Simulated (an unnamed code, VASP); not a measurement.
# Si27C26 (V_C) in two plane-wave programs, part 2 of 2

Aim: how closely do two programs agree when they are given the same cell, functional and k mesh? The cell is taken from a series of runs on this material, whose earlier steps may have relaxed, scaled, displaced or heated it; both programs get it as it stands.

VASP 6.6.1 and the unnamed code.

So far. Step 3 (VASP: single point, PBEsol, pair 1): The run ends at a pressure of 6.29 GPa, with forces up to 0.61 eV/Å.

### 4. Side by side

Known differences besides the potentials themselves: the cutoff is 420 eV in the unnamed code and 520 eV in VASP (PREC = Accurate, projectors in real space); the unnamed code makes its cores anew for this functional, VASP keeps those of its PBE data sets. Total energies have different zeros and are not compared.

Both answers:

| quantity | unnamed code | VASP | difference |
| --- | --- | --- | --- |
| gap on the k mesh (eV) | 0.047 | 0.044 | +0.003 |

Forces on 7 of the 53 atoms, those with the largest forces and the largest differences (eV/Å; atoms numbered as in POSCAR):

| atom | unnamed code x, y, z | VASP x, y, z |
| --- | --- | --- |
| Si14 | 0.124, -0.104, -0.092 | 0.134, -0.107, -0.095 |
| Si15 | 0.093, -0.127, -0.100 | 0.102, -0.139, -0.104 |
| Si17 | 0.088, -0.095, -0.127 | 0.097, -0.100, -0.139 |
| Si23 | -0.352, 0.322, 0.335 | -0.371, 0.337, 0.350 |
| C46 | 0.127, -0.104, 0.110 | 0.140, -0.110, 0.125 |
| C48 | 0.129, 0.131, -0.103 | 0.139, 0.145, -0.110 |
| C49 | -0.115, -0.127, -0.126 | -0.122, -0.142, -0.141 |

The forces differ by 5.6 meV/Å r.m.s., which is 8.0 % of the r.m.s. force of 0.071 eV/Å (both taken over all components). A gap on the mesh is an upper bound, since the band edges may lie between its points. The cell carries a charge of -2 e against a uniform background, so its pressure also hangs on how the neutralising background is counted, and in a defect's cell a gap may be the spacing between its levels.

### 5. The unnamed code: single point, PBEsol, pair 2

With cell and atoms fixed, the geometry can't cause a difference; cores, projectors, grids and the points listed under the comparison can.

The cell is taken from a series of runs on this material, whose earlier steps may have relaxed, scaled, displaced or heated it; both programs get it as it stands.

Input file input.yaml:

```yaml
crystal:
  checkpoint: "../qp2_M2.relax.run"
  host: checkpoint
total_charge: 2
basis:
  ecutwfc: 420
  xc_grid: 2
hamiltonian:
  xc: pbesol
kpoints:
  mp_grid: { grid: [2, 2, 2], shift: [0.5, 0.5, 0.5] }
magnetization:
  spin_polarized: true
  initial_magnetization: 2
  spin_locking: { lock_magnetization: hard }
scf:
  occupations: { method: fermi_dirac, width: 0.01 }
  max_iter: 100
output:
  forces: true
  eigenvalues: true
  charged_corrections:
    epsilon: 7.01
    static_epsilon: 10.34
    defect_position: [0.416667, 0.416667, 0.416667]
checkpoint:
  write: "../qp2_M2.pbesol.run"
  compress: false
  write_wavefunctions: false
  write_every: 100000
```

Run with:

```sh
$ dft run input.yaml --threads 4 --pin off --max-ram 7536MiB --backend cpu --events-out ev --progress --plain --runs-dir out
```

Numbers of over 12 decimals in the logs are rounded to 6 here.

The program printed:

```text
[...]
Crystal: 53 atoms, lattice volume = 558.130 Å³
Basis set: ecut = 420 eV, 10969 PW (Γ), exchange–correlation on 128×128×128 points (8 copies of the dense FFT grid, shifted against one another)
Bands: 159, of which v1, the nominal top of the filled ones, is band 105 counted from 1 (104 counted from 0)
Symmetry: 1 space group operations
[...]
k-points: 4 of 8 (time reversal used)
[...]
Starting moments: Σ|m| = 2 μB on 53 of 53 sites
[...]
E_corr1          = +1.441202  (monopole, q²α_M/2εL)
[...]
--- Band table (eV; the first three rows and the last of 8) ---
  k-point 0 ↑: bands = [... 101 lower, 8.5227, 8.5341, 8.9885, 9.0029, 11.0542, 11.5073, 11.5162, 11.8125, ... 50 higher]
  k-point 1 ↑: bands = [... 101 lower, 8.4144, 8.4988, 8.7044, 8.8817, 10.5670, 10.9708, 11.3395, 11.3894, ... 50 higher]
  k-point 2 ↑: bands = [... 101 lower, 8.4125, 8.5030, 8.7046, 8.8847, 10.5691, 10.9762, 11.3385, 11.3854, ... 50 higher]
  k-point 3 ↓: bands = [... 101 lower, 8.4836, 8.5561, 8.7591, 8.9454, 10.8502, 11.0860, 11.5297, 11.5985, ... 50 higher]
```

Elapsed: 66 s, on 4 threads of Arm Neoverse V1, shared host; peak memory 2.1 GiB.

### 6. VASP: single point, PBEsol, pair 2

The same cell, functional, mesh and smearing now go to VASP, with its own data sets.

Input file INCAR:

```
SYSTEM = Si27C26
PREC = Accurate
ENCUT = 520
EDIFF = 1E-06
NELM = 200
ISMEAR = -1
SIGMA = 0.01
LREAL = Auto
ALGO = Normal
GGA = PS
NELECT = 210
NBANDS = 144
ISPIN = 2
MAGMOM = 0 0.01 0 0.01 0.01 0 0 0 0 0.01 0.01 0 0.01 0.02 0.04 0 0.04 0 0 0 0 0 0.04 0 0 0 0 0.03 0.02 0.04 0.02 0.02 0.02 0.04 0.02 0.04 0.02 0.03 0.02 0.03 0.03 0.02 0.03 0.03 0.04 0.02 0.04 0.02 0.03 0.03 0.04 0.03 0.03
LORBIT = 11
LWAVE = .FALSE.
LCHARG = .FALSE.
ISIF = 2
ISYM = 0
NUPDOWN = 2
LASPH = .TRUE.
GGA_COMPAT = .FALSE.
KPAR = 4
```

Input file POSCAR:

```
Si27C26
1.0
    0.0000000000      6.5348422423      6.5348422423
    6.5348422423      0.0000000000      6.5348422423
    6.5348422423      6.5348422423      0.0000000000
Si C
27 26
Direct
    0.9993748161      0.9997032077      0.0005094062
    0.9997203205      0.0005042913      0.3332907347
    0.9992321942      0.9997556081      0.6674041344
    0.9998074948      0.3326378056      0.0010313702
    0.9997614471      0.3323478815      0.3330099992
    0.9986380377      0.3327634645      0.6676948137
    0.9992766721      0.6665907889      0.0005568406
    0.9987844023      0.6668971396      0.3335656578
    0.9987058663      0.6669972285      0.6677140278
    0.3318909516      0.0004751054      0.0011355229
    0.3317091135      0.0003922447      0.3331082534
    0.3321999070      0.9991593210      0.6678496328
    0.3317385636      0.3323517037      0.0010295949
    0.3297233440      0.3293471987      0.3306513468
    0.3301454549      0.3315253163      0.6733102100
    0.3322361949      0.6669045542      0.0001689229
    0.3302853405      0.6731218081      0.3322617378
    0.3323107951      0.6668733345      0.6677366273
    0.6663224406      0.9996384644      0.0004159216
    0.6666790454      0.9989359196      0.3334678992
    0.6662344563      0.9995641472      0.6675899946
    0.6666522320      0.3326799103      0.9997145191
    0.6721111390      0.3310400829      0.3314702261
    0.6662966027      0.3328833843      0.6674598246
    0.6662802772      0.6668878028      0.0002670918
    0.6663766010      0.6667769362      0.3336599453
    0.6660542288      0.6663640490      0.6672127967
    0.0821095057      0.0830004672      0.0836173457
    0.0820757516      0.0831048309      0.4171981795
    0.0819392796      0.0831473697      0.7503396371
    0.0821411095      0.4165831766      0.0836579321
    0.0821610952      0.4170134183      0.4176395740
    0.0818333442      0.4170042548      0.7493083479
    0.0819746994      0.7497613092      0.0837367340
    0.0818971067      0.7487561086      0.4176206266
    0.0818400852      0.7497631622      0.7503804777
    0.4156657631      0.0830399985      0.0836488628
    0.4162193608      0.0824483864      0.4177870657
    0.4159448316      0.0830192634      0.7492350252
    0.4162081324      0.4169822233      0.0834318525
    0.4161606390      0.4172011876      0.7493798191
    0.4159602570      0.7485880003      0.0837731707
    0.4162083595      0.7490549744      0.4179097789
    0.4152067021      0.7497875799      0.7506135396
    0.7487083100      0.0830621574      0.0836447906
    0.7477928193      0.0827789595      0.4175643521
    0.7486381741      0.0830399343      0.7502621681
    0.7479293532      0.4169144218      0.0832693335
    0.7476953691      0.4171347603      0.4176899905
    0.7487439100      0.4164209710      0.7502278923
    0.7486705156      0.7496958672      0.0836161029
    0.7488464464      0.7496440187      0.4170274948
    0.7485491873      0.7497432786      0.7503592632
```

Input file KPOINTS:

```
Points of the shifted mesh
8
Reciprocal
 0.2500000000  0.2500000000  0.2500000000 1
 0.2500000000  0.2500000000  0.7500000000 1
 0.2500000000  0.7500000000  0.2500000000 1
 0.2500000000  0.7500000000  0.7500000000 1
 0.7500000000  0.2500000000  0.2500000000 1
 0.7500000000  0.2500000000  0.7500000000 1
 0.7500000000  0.7500000000  0.2500000000 1
 0.7500000000  0.7500000000  0.7500000000 1
```

PAW data sets: Si and C (PBE family, release 64).

Run with:

```sh
$ mpirun -np 8 vasp_std
```

The program printed:

```text
[banner, memory and clock lines left out]
running    8 mpi-ranks, on    1 nodes
[...]
[... a notice as in an earlier step ...]

 [... a notice as in an earlier step ...]

 LDA part: xc-table for (Slater+PW92), standard interpolation
 POSCAR, INCAR and KPOINTS ok, starting setup
[...]
entering main loop
       N       E                     dE             d eps       ncg     rms          rms(c)
DAV:   1     0.587564299103E+03    0.58756E+03   -0.94759E+04  4608   0.131E+03
DAV:   2    -0.408578564494E+03   -0.99614E+03   -0.93998E+03  5680   0.232E+02
DAV:   3    -0.478135591674E+03   -0.69557E+02   -0.68745E+02  5632   0.578E+01
DAV:   4    -0.479624908571E+03   -0.14893E+01   -0.14835E+01  5576   0.933E+00
DAV:   5    -0.479664314836E+03   -0.39406E-01   -0.39359E-01  5584   0.145E+00BRMIX: very serious problems
 the old and the new charge density differ
 old charge density:   212.00000 new  210.00000
BRMIX: very serious problems
 the old and the new charge density differ
 old charge density:   212.00000 new  210.00000
BRMIX: very serious problems
 the old and the new charge density differ
 old charge density:   212.00000 new  210.00000
BRMIX: very serious problems
 the old and the new charge density differ
 old charge density:   212.00000 new  210.00000
    0.446E+01
DAV:   6    -0.434327185084E+03    0.45337E+02   -0.14728E+02  5344   0.222E+01    0.201E+01
DAV:   7    -0.433323157362E+03    0.10040E+01   -0.13425E+01  5408   0.718E+00    0.914E+00
DAV:   8    -0.433026602643E+03    0.29655E+00   -0.70460E-01  5480   0.198E+00    0.340E+00
DAV:   9    -0.432983927379E+03    0.42675E-01   -0.68729E-02  5360   0.746E-01    0.111E+00
[...]
DAV:  13    -0.432984081760E+03   -0.31788E-04   -0.10972E-04  5272   0.279E-02    0.268E-02
DAV:  14    -0.432984083115E+03   -0.13553E-05   -0.17925E-05  5624   0.113E-02    0.976E-03
DAV:  15    -0.432984083891E+03   -0.77516E-06   -0.33729E-06  3904   0.491E-03
   1 F= -.43298408E+03 E0= -.43297954E+03  d E =-.909347E-02  mag=     2.0001
```

OUTCAR, selected parts (step 6):

```text
  FREE ENERGIE OF THE ION-ELECTRON SYSTEM (eV)
  ---------------------------------------------------
  free  energy   TOTEN  =      -432.9840838907 eV

  energy  without entropy=     -432.9749904211  energy(sigma->0) =     -432.97953716

 magnetization (x)
# of ion       s       p       d       tot
------------------------------------------
    1       -0.001   0.004   0.000   0.003
    2        0.004   0.006   0.000   0.011
    3       -0.001   0.003   0.000   0.002
    4        0.004   0.006   0.000   0.011
    5        0.002   0.004   0.000   0.006
    6       -0.000   0.004   0.000   0.003
    7       -0.001   0.003   0.000   0.002
    8       -0.000   0.004   0.000   0.003
    9       -0.000   0.004   0.000   0.003
   10        0.004   0.006   0.000   0.011
   11        0.002   0.004   0.000   0.006
   12       -0.000   0.004   0.000   0.003
   13        0.002   0.004   0.000   0.006
[...]
--------------------------------------------------
tot          0.135   0.828   0.000   0.962
```

The run ends at a pressure of -6.45 GPa, with forces up to 0.16 eV/Å.

### 7. Differences

What differs besides the data sets and the points named for the pairs above, as far as they apply: VASP starts from the moments at which the unnamed code ended; site moments are counted in spheres of each program's own size. Total energies have different zeros and are not compared.

The two programs side by side:

| quantity | unnamed code | VASP | difference |
| --- | --- | --- | --- |
| total moment, fixed by the input (μB) | 2.00 | 2.00 | 0.00 |
| moment on Si17 (μB) | 0.04 | 0.07 | -0.03 |
| moment on Si15 (μB) | 0.04 | 0.07 | -0.03 |
| moment on Si23 (μB) | 0.04 | 0.07 | -0.03 |

Forces on 8 of the 53 atoms, those with the largest forces and the largest differences (eV/Å; atoms numbered as in POSCAR):

| atom | unnamed code x, y, z | VASP x, y, z |
| --- | --- | --- |
| Si11 | -0.020, -0.090, -0.032 | -0.022, -0.089, -0.034 |
| Si14 | 0.030, -0.037, -0.006 | 0.039, -0.029, 0.002 |
| Si15 | -0.027, -0.009, -0.146 | -0.036, -0.016, -0.140 |
| Si17 | -0.034, -0.160, -0.020 | -0.042, -0.154, -0.028 |
| Si23 | -0.129, -0.012, -0.020 | -0.123, -0.020, -0.027 |
| C32 | 0.001, 0.099, 0.076 | 0.018, 0.093, 0.070 |
| C38 | 0.059, 0.062, 0.100 | 0.053, 0.074, 0.093 |
| C40 | 0.055, 0.109, 0.039 | 0.050, 0.106, 0.051 |

The forces differ by 4.4 meV/Å r.m.s., which is 11.4 % of the r.m.s. force of 0.039 eV/Å (both taken over all components). The cell carries a charge of +2 e against a uniform background, so its pressure also hangs on how the neutralising background is counted, and in a defect's cell a gap may be the spacing between its levels.

### 8. The unnamed code: single point, PBEsol, pair 3

A single point takes one fixed geometry, so differences don't come from the geometry; what else differs is listed under the comparison.

The cell is taken from a series of runs on this material, whose earlier steps may have relaxed, scaled, displaced or heated it; both programs get it as it stands.

Changes to input.yaml since step 5:

```diff
@@ -1,5 +1,4 @@
 crystal:
-  checkpoint: "../qp2_M2.relax.run"
+  checkpoint: "../q0_M2.relax.run"
   host: checkpoint
-total_charge: 2
 basis:
@@ -26,3 +25,3 @@
 checkpoint:
-  write: "../qp2_M2.pbesol.run"
+  write: "../q0_M2.pbesol.run"
   compress: false
```

Run with:

```sh
$ dft run input.yaml --threads 4 --pin off --max-ram 7536MiB --backend cpu --events-out ev --progress --plain --runs-dir out
```

The program printed:

```text
[...]
Crystal: 53 atoms, lattice volume = 558.130 Å³
Basis set: ecut = 420 eV, 10969 PW (Γ), exchange–correlation on 128×128×128 points (8 copies of the dense FFT grid, shifted against one another)
Bands: 160, of which v1, the nominal top of the filled ones, is band 106 counted from 1 (105 counted from 0)
Symmetry: 1 space group operations
[...]
k-points: 4 of 8 (time reversal used)
[...]
Starting moments: Σ|m| = 2 μB on 53 of 53 sites
[...]
atom  53  C     -0.02337666    -0.00446759    -0.00039980
  max |Σ_I F_I| component: 5.84e-6 eV/Å
--- Band table (eV; the first three rows and the last of 8) ---
  k-point 0 ↑: bands = [... 102 lower, 8.5822, 9.0363, 9.0443, 10.8010, 11.3163, 11.5193, 11.6302, 11.7280, ... 50 higher]
  k-point 1 ↑: bands = [... 102 lower, 8.5495, 8.7243, 8.9262, 10.4446, 10.8046, 11.1301, 11.2496, 12.3700, ... 50 higher]
  k-point 2 ↑: bands = [... 102 lower, 8.5506, 8.7250, 8.9258, 10.4535, 10.8148, 11.1218, 11.2401, 12.3655, ... 50 higher]
  k-point 3 ↓: bands = [... 102 lower, 8.5706, 8.7653, 8.9349, 10.7427, 11.0917, 11.5379, 11.6732, 12.5002, ... 50 higher]
```

It took 60 s on 4 threads of Arm Neoverse V1, shared host; peak memory 2.1 GiB.

### 9. VASP: single point, PBEsol, pair 3

The same cell, functional, mesh and smearing now go to VASP, with its own data sets.

Input file INCAR:

```
SYSTEM = Si27C26
PREC = Accurate
ENCUT = 520
EDIFF = 1E-06
NELM = 200
ISMEAR = -1
SIGMA = 0.01
LREAL = Auto
ALGO = Normal
GGA = PS
NBANDS = 144
ISPIN = 2
MAGMOM = 0 0.01 0 0.01 0.01 0 0 0 0 0.01 0.01 0 0.01 0.08 0.05 0 0.05 0 0 0 0 0 0.06 0 0 0 0 0 -0 0 -0 0.03 0.02 0 0.01 0 0 0.03 0.01 0.03 0.03 0.01 0.03 0 0 0.01 0 0.02 0.03 0 0 0 0
LORBIT = 11
LWAVE = .FALSE.
LCHARG = .FALSE.
ISIF = 2
ISYM = 0
NUPDOWN = 2
LASPH = .TRUE.
GGA_COMPAT = .FALSE.
KPAR = 4
```

Input file POSCAR:

```
Si27C26
1.0
    0.0000000000      6.5348422423      6.5348422423
    6.5348422423      0.0000000000      6.5348422423
    6.5348422423      6.5348422423      0.0000000000
Si C
27 26
Direct
    0.0001530912      0.9995760052      0.9999189903
    0.0012897665      0.9995696344      0.3328695596
    0.0000529838      0.0001520129      0.6667655982
    0.0013143204      0.3325737887      0.9998281603
    0.0005387585      0.3325464784      0.3328613156
    0.9997363329      0.3336511430      0.6660259611
    0.0000898088      0.6664656878      0.0004626588
    0.9999747317      0.6656487339      0.3339910514
    0.9982440801      0.6676987513      0.6678907390
    0.3333008810      0.0001159615      0.0004433909
    0.3334117279      0.9995285379      0.3329532390
    0.3332403260      0.0009543239      0.6660511884
    0.3333934057      0.3326114709      0.9998822238
    0.3332391210      0.3315123243      0.3328264727
    0.3318683630      0.3416706130      0.6616178726
    0.3332584166      0.6655801278      0.0015292536
    0.3326917616      0.6613003545      0.3421058201
    0.3333949642      0.6675232146      0.6678948449
    0.6671011046      0.9997049793      0.9999831003
    0.6666467983      0.9995788424      0.3334652353
    0.6665710094      0.0009838190      0.6663928891
    0.6665931581      0.3331331375      0.9999080290
    0.6691057805      0.3325603311      0.3320582920
    0.6670381537      0.3336959134      0.6664605540
    0.6666436352      0.6662357139      0.0010910201
    0.6671515753      0.6662345725      0.3340239016
    0.6662856367      0.6670393689      0.6673801601
    0.0839496570      0.0827642487      0.0830398622
    0.0837701637      0.0827331637      0.4165600542
    0.0833820017      0.0837462921      0.7498875764
    0.0837779085      0.4162615342      0.0830219633
    0.0818561309      0.4164450598      0.4168295380
    0.0820002881      0.4184245397      0.7488745105
    0.0834208120      0.7495417019      0.0840970860
    0.0823731935      0.7484814502      0.4186281863
    0.0832986230      0.7501607438      0.7504749045
    0.4170202622      0.0828128866      0.0831186636
    0.4173217889      0.0809303145      0.4169261969
    0.4169267405      0.0873402906      0.7459514757
    0.4172388503      0.4164442018      0.0817952269
    0.4173221375      0.4179596779      0.7495649783
    0.4170077100      0.7456442396      0.0876457744
    0.4174544110      0.7495912714      0.4183641696
    0.4163859968      0.7508954898      0.7514724967
    0.7501146341      0.0832138678      0.0835374046
    0.7505759652      0.0819684427      0.4170525079
    0.7500463148      0.0837736278      0.7499457516
    0.7508435383      0.4168876962      0.0817856370
    0.7506905659      0.4165858405      0.4168538470
    0.7498903013      0.4170587538      0.7500688646
    0.7500766971      0.7496595375      0.0840716055
    0.7501134087      0.7497275898      0.4173974765
    0.7484914750      0.7510968291      0.7512167926
```

KPOINTS is that of step 6.

Run with:

```sh
$ mpirun -np 8 vasp_std
```

The program printed:

```text
[... set-up lines as in an earlier step ...]
 entering main loop
       N       E                     dE             d eps       ncg     rms          rms(c)
DAV:   1     0.620099561474E+03    0.62010E+03   -0.96014E+04  4608   0.132E+03
DAV:   2    -0.390289873237E+03   -0.10104E+04   -0.95606E+03  5664   0.234E+02
DAV:   3    -0.460990015254E+03   -0.70700E+02   -0.69946E+02  5592   0.585E+01
DAV:   4    -0.462524617917E+03   -0.15346E+01   -0.15281E+01  5584   0.946E+00
[...]
DAV:  13    -0.415586452265E+03    0.14169E-05   -0.84157E-05  5448   0.269E-02    0.251E-02
DAV:  14    -0.415586453536E+03   -0.12708E-05   -0.56590E-05  5456   0.178E-02    0.111E-02
DAV:  15    -0.415586453803E+03   -0.26785E-06   -0.87023E-06  5360   0.780E-03
   1 F= -.41558645E+03 E0= -.41558478E+03  d E =-.335665E-02  mag=     2.0000
```

OUTCAR, selected parts (step 9):

```text
  FREE ENERGIE OF THE ION-ELECTRON SYSTEM (eV)
  ---------------------------------------------------
  free  energy   TOTEN  =      -415.5864538034 eV

  energy  without entropy=     -415.5830971553  energy(sigma->0) =     -415.58477548

 magnetization (x)
# of ion       s       p       d       tot
------------------------------------------
    1        0.000   0.002   0.000   0.002
    2        0.005   0.008   0.000   0.013
    3        0.000   0.001   0.000   0.002
    4        0.005   0.008   0.000   0.013
    5        0.004   0.009   0.000   0.014
    6        0.001   0.001   0.000   0.001
    7        0.000   0.001   0.000   0.002
    8        0.000   0.001   0.000   0.001
    9        0.001   0.002   0.000   0.003
   10        0.005   0.008   0.000   0.013
   11        0.005   0.010   0.000   0.014
   12        0.001   0.001   0.000   0.001
   13        0.005   0.010   0.000   0.014
[...]
--------------------------------------------------
tot          0.227   0.530   0.000   0.756
```

The run ends at a pressure of -0.18 GPa, with forces up to 0.36 eV/Å.

### 10. Differences

Compared:

| quantity | unnamed code | VASP | difference |
| --- | --- | --- | --- |
| total moment, fixed by the input (μB) | 2.00 | 2.00 | 0.00 |
| moment on Si14 (μB) | 0.08 | 0.14 | -0.06 |
| moment on Si23 (μB) | 0.06 | 0.10 | -0.04 |
| moment on Si15 (μB) | 0.06 | 0.09 | -0.04 |
| moment on Si17 (μB) | 0.05 | 0.09 | -0.03 |

Forces on 8 of the 53 atoms, those with the largest forces and the largest differences (eV/Å; atoms numbered as in POSCAR):

| atom | unnamed code x, y, z | VASP x, y, z |
| --- | --- | --- |
| Si5 | -0.208, -0.005, 0.001 | -0.206, -0.006, 0.000 |
| Si15 | -0.114, 0.239, -0.221 | -0.124, 0.230, -0.213 |
| Si17 | -0.155, -0.237, 0.233 | -0.165, -0.228, 0.224 |
| Si23 | -0.107, 0.032, 0.064 | -0.096, 0.023, 0.058 |
| C32 | 0.068, 0.129, 0.125 | 0.072, 0.127, 0.123 |
| C46 | 0.136, -0.149, -0.039 | 0.135, -0.148, -0.045 |
| C48 | 0.121, -0.022, -0.135 | 0.121, -0.030, -0.135 |
| C49 | 0.052, -0.134, -0.132 | 0.056, -0.132, -0.128 |

The forces differ by 3.5 meV/Å r.m.s., which is 5.2 % of the r.m.s. force of 0.067 eV/Å (both taken over all components).

### 11. Summary of results

```
r.m.s. force difference (single point, PBEsol, pair 1) : 5.6 meV/Å
r.m.s. force difference (single point, PBEsol, pair 2) : 4.4 meV/Å
r.m.s. force difference (single point, PBEsol, pair 3) : 3.5 meV/Å
```

The r.m.s. force difference is 5.6 meV/Å (single point, PBEsol, pair 1), within the 12 meV/Å picked in this series as the mark of a large difference. 4 further pairs of this series are not shown here. Such differences can come from data sets, numerical settings and the points named under the comparisons, not from the functional's error against experiment.

[Lines on the potential files, build, host, timing and source positions are cut from VASP's logs without a mark.]

[Logs are printed without paths, hosts, clocks, repeated set-up lines and the standing remarks that a program may print on its own settings, such as how far it seeks lower states.]

[Hosts, paths, dates, database ids (printed as entryN), source tags and the programs' standing remarks are cut or masked in the printed files.]

[VASP runs that did not converge can be left out without a line of their own.]
